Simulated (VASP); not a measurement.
An input for Quantum ESPRESSO's pw.x (written as the equivalent of a VASP run, and not itself run):

```
&CONTROL
  calculation = 'scf'
  pseudo_dir = './pseudo'
  outdir = './out'
  tprnfor = .true.
  tstress = .true.
/
&SYSTEM
  ibrav = 0
  nat = 4
  ntyp = 3
  ecutwfc = 86
  occupations = 'smearing'
  smearing = 'gaussian'
  degauss = 0.003675
  input_dft = 'pbe'
  noncolin = .true.
  lspinorb = .true.
/
&ELECTRONS
  conv_thr = 7.3e-08
  electron_maxstep = 100
/
ATOMIC_SPECIES
  Pb 207.200 Pb.upf
  Se 78.971 Se.upf
  S 32.060 S.upf
CELL_PARAMETERS angstrom
     2.1591623    1.2465934    7.0511142
    -2.1591623    1.2465934    7.0511142
     0.0000000   -2.4931857    7.0511142
ATOMIC_POSITIONS crystal
  Pb   0.7531358  0.7531358  0.7531358
  Pb   0.2468642  0.2468642  0.2468642
  Se   0.0000000  0.0000000  0.0000000
  S    0.5000000  0.5000000  0.5000000
K_POINTS automatic
  4 4 4 0 0 0
```

Problem. Translate this input to VASP (INCAR, KPOINTS, POSCAR, choice of POTCAR).

Solution. One answer among several that fit: 
**POSCAR**
```
Pb2SeS
7.0511140
  0.3062157678   0.1767938185   1.0000000268
 -0.3062157678   0.1767938185   1.0000000268
  0.0000000000  -0.3535874938   1.0000000267
Pb Se S
2 1 1
direct
  0.7531358238   0.7531358238   0.7531358238
  0.2468641762   0.2468641762   0.2468641762
  0.0000000000   0.0000000000   0.0000000000
  0.5000000000   0.5000000000   0.5000000000
```

INCAR:
```
SYSTEM = Pb2SeS
PREC = Accurate
ENCUT = 400
EDIFF = 1E-6
NELM = 100
ALGO = Normal
LREAL = .FALSE.
LASPH = .TRUE.
ISMEAR = 0
SIGMA = 0.05
GGA = PE
LMAXMIX = 4
LWAVE = .TRUE.
LCHARG = .FALSE.
LSORBIT = .TRUE.
MAGMOM = 0 0 0 0 0 0 0 0 0 0 0 0
GGA_COMPAT = .FALSE.
```

**KPOINTS**
```
Automatic mesh
0
Gamma
4 4 4
0 0 0
```

POTCAR, in this order: Pb_d Se S (PBE.64 set). Program: vasp_ncl.

Limits of the translation: the potentials are each code's own (VASP's PAW set, PseudoDojo norm-conserving files, fully relativistic, in pw.x), so ENCUT and ecutwfc are chosen apart and not converted; conv_thr bounds pw.x's estimated SCF error, while EDIFF bounds the energy change between steps.

The structure comes from a computed database's Pb2SeS entry (R-3m); how it stands against other phases isn't given here. It was relaxed first. The k-mesh is coarse (spacing up to 0.43 per Å, 2π included), so the numbers may not be converged in it.
